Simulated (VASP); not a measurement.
Energy against volume of EuO (rock salt). Method: RPBE GGA, VASP's PBE PAW potentials (set 64) (plane waves; VASP). Run with 520 eV cut-off, 9×9×9 Γ-centred mesh, Gaussian smearing of 0.050 eV, potentials Eu_2 O.

The 4f electrons are frozen in the core of the lanthanide potential, so 4f levels, which can set the real gap, and their magnetism are missing.

```tsv
V (Å³/atom)	E (eV/atom)
15.493	-6.18832
15.972	-6.19341
16.451	-6.18962
16.930	-6.17832
```

**Question.** Fit these four points and predict the energy of the run at 15.014 Å³/atom.

**Answer.** A cubic in V^(−2/3), the third-order Birch-Murnaghan form, passes through the four points with V0 = 15.99 Å³/atom and B0 = 98 GPa, and gives -6.1727 eV/atom there. The run gave -6.1727 eV/atom, -0.0 meV/atom from the fit; all five points give B0 = 98 GPa.

The compound is EuO in the rock salt structure. It was relaxed first, which changed the volume by -6 %.
